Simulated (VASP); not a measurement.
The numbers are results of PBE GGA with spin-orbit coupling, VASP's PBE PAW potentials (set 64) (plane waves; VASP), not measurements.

VASP input:

### INCAR
```
LORBIT=11
SIGMA=0.272
GGA_COMPAT=.FALSE.
GGA=PE   ! PBE
ALGO=Normal   ! blocked Davidson
ISMEAR=0
LREAL=.FALSE.   ! projection in real space or not
LNONCOLLINEAR=.TRUE.
NELM=100
PREC=Accurate
ENCUT=300   ! plane-wave cut-off (eV)
LWAVE=.FALSE.
LCHARG=.FALSE.
LASPH=.TRUE.
SYSTEM=Pm
LSORBIT=.TRUE.
ISIF=2   ! forces and stress, cell fixed
LMAXMIX=6
EDIFF=1E-6   ! SCF stop (eV)
```

File KPOINTS:
```
Regular mesh
0
G
  9 9 3
```

### POSCAR
```
Pm
1
    3.7250730000     0.0000000000     0.0000000000
   -1.8625370000     3.2260080000     0.0000000000
    0.0000000000     0.0000000000    11.9560380000
Pm
4
Direct
  0.0000000000   0.0000000000   0.0000000000
  0.0000000000   0.0000000000   0.5000000000
  0.3333330000   0.6666670000   0.2500000000
  0.6666670000   0.3333330000   0.7500000000
```

POTCAR, in this order: Pm (PBE.64 set). Program: vasp_ncl. The spin-polarised start, not printed in the INCAR above, is ferromagnetic: 4 μB along z on each atom.

Task: What will the output report for the number of irreducible k-points (NKPTS), largest plane-wave count, number of space-group operations, FFT grid (NGX, NGY, NGZ)?

Result: 
number of irreducible k-points (NKPTS): 30
largest plane-wave count: 3416 (both spinor components together)
number of space-group operations: 12
FFT grid (NGX, NGY, NGZ): 24 × 24 × 70

The structure comes from a computed database's Pm entry; how it stands against other phases isn't given here. The cell was not relaxed at this level. The run is one of a series of settings (GGA_COMPAT = .FALSE., ISPIN removed, LNONCOLLINEAR = .TRUE., LSORBIT = .TRUE., another spin-polarised start, program vasp_ncl against the base run), some of them coarse on purpose.
